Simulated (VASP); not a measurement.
A run of VASP 6.6.1 is set up as follows.

File INCAR:

```
PREC = Accurate
ENCUT = 520
EDIFF = 1E-7
ISMEAR = 0
SIGMA = 0.1
LREAL = F
LASPH = T
NELM = 100
ALGO = Normal
ISIF = 2
LWAVE = F
LCHARG = F
GGA = PS
NBANDS = 23
```

KPOINTS

```
Automatic mesh
0
Gamma
  4 4 1
```

File POSCAR:

```
NaBeH3
1.0
    3.2726920000      0.0000000000      0.0000000000
    0.0022710000      3.2642090000      0.0000000000
    0.0000000000      0.0000000000     18.3239250000
Na Be H
2 2 6
Direct
    0.4798666852      0.5222977450      0.1327509799
    0.5127132638      0.5276984409      0.3094499677
    0.9654282030      0.9638237012      0.0552435682
    0.0161841041      0.9728807193      0.2192673240
    0.5494982482      1.0121000218      0.0494370065
    0.4641739183      0.0879484126      0.2133791750
    0.1162913013      0.4545965041      0.0555515262
   -0.0297369643      0.5886945352      0.2229117943
    0.9077753014      1.0132246434      0.1470376025
   -0.0885359863      0.0524059581      0.3368491194
```

Potentials or basis: VASP PAW PBE potentials, release 64 (Na_pv, Be, H).

Launch:

```console
$ cat potpaw_PBE.64/Na_pv/POTCAR potpaw_PBE.64/Be/POTCAR potpaw_PBE.64/H/POTCAR > POTCAR
$ mpirun -np 1 vasp_std > vasp.out
```

Problem. Predict the largest force.

Solution. 2.786 eV/Å.

Problem. What does it give for the band gap on the k mesh?

Solution. 1.66 eV, indirect (least direct gap 2.39 eV).

Forces in eV/Å, atoms in the order of the input:
```
Na   0.506 -0.147  0.710
Na  -0.460  0.100  0.719
Be   1.150  0.321  0.949
Be   0.085  2.493  1.240
H   -0.722 -0.280 -0.541
H   -0.233 -0.563  0.599
H   -1.345  0.485 -0.847
H   -0.070 -2.266  0.221
H    0.485  0.054 -2.195
H    0.606 -0.197 -0.854
```

Caveat: the k mesh is coarse (spacing up to 0.48 Å⁻¹), so the values aren't converged; the PAW data sets were made with another functional, which shifts forces and pressure a little.

Time and hardware: the PBEsol single point behind this (10 atoms in its input) took 29 s of wall time on one MPI rank of Intel Xeon 6975P-C (Granite Rapids). The host was shared with other jobs, which can slow a run.
